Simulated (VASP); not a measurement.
OSZICAR of a VASP run on MnAs (NiAs type):

OSZICAR:
```
       N       E                     dE             d eps       ncg     rms          rms(c)
DAV:   1     0.308537603569E+03    0.30854E+03   -0.17449E+04 14304   0.123E+03
DAV:   2     0.655553799254E+00   -0.30788E+03   -0.29574E+03 13042   0.369E+02
DAV:   3    -0.163511987941E+02   -0.17007E+02   -0.16610E+02 14804   0.939E+01
DAV:   4    -0.166998552690E+02   -0.34866E+00   -0.34745E+00 14126   0.128E+01
DAV:   5    -0.167043671083E+02   -0.45118E-02   -0.45102E-02 14540   0.169E+00    0.161E+01
DAV:   6    -0.201982453758E+02   -0.34939E+01   -0.29603E+01 13168   0.580E+01    0.213E+01
DAV:   7    -0.209204649543E+02   -0.72222E+00   -0.38061E+00 13306   0.179E+01    0.944E+00
DAV:   8    -0.208834914480E+02    0.36974E-01   -0.47889E-01 15328   0.741E+00    0.504E+00
DAV:   9    -0.208798728842E+02    0.36186E-02   -0.12201E-01 14082   0.331E+00    0.958E-01
DAV:  10    -0.208812261972E+02   -0.13533E-02   -0.41375E-02 14202   0.191E+00    0.401E-01
DAV:  11    -0.208823420829E+02   -0.11159E-02   -0.25246E-03 14594   0.370E-01    0.102E-01
DAV:  12    -0.208823424314E+02   -0.34841E-06   -0.28558E-04 13722   0.187E-01    0.467E-02
DAV:  13    -0.208823537457E+02   -0.11314E-04   -0.10410E-04 14556   0.560E-02    0.344E-02
DAV:  14    -0.208823584021E+02   -0.46564E-05   -0.10529E-05 14642   0.289E-02    0.156E-02
DAV:  15    -0.208823571157E+02    0.12864E-05   -0.37790E-06 12726   0.201E-02    0.618E-03
DAV:  16    -0.208823573102E+02   -0.19450E-06   -0.10689E-06  7300   0.892E-03
   1 F= -.20882357E+02 E0= -.20882342E+02  d E =-.451705E-04  mag=     8.0867
```

**Question.** Which electronic solver shows in the log?

**Answer.** It is blocked Davidson (ALGO = Normal, or the opening steps of other solvers). The INCAR had ALGO = Normal.

**Question.** How was spin treated?

**Answer.** Collinear spin (ISPIN = 2): the summary line carries one mag value, 8.09 μB in the cell.

**Question.** Can the final energy be trusted as converged?

**Answer.** The run converged. It stopped with EDIFF = 1E-6, NELM = 100 (PBE GGA + U (Dudarev), plane waves, VASP's PBE PAW potentials (set 64)). The moments were started parallel, and other spin orders were not tried in this run.

The compound is MnAs in the NiAs type structure. The cell was not relaxed at this level, atoms are displaced from their ideal sites. The run is one of a series of settings (LDAU = .TRUE., LDAUJ = 0 0, LDAUL = 2 -1, LDAUTYPE = 2, LDAUU = 8.0 0 against the base run), some of them coarse on purpose.
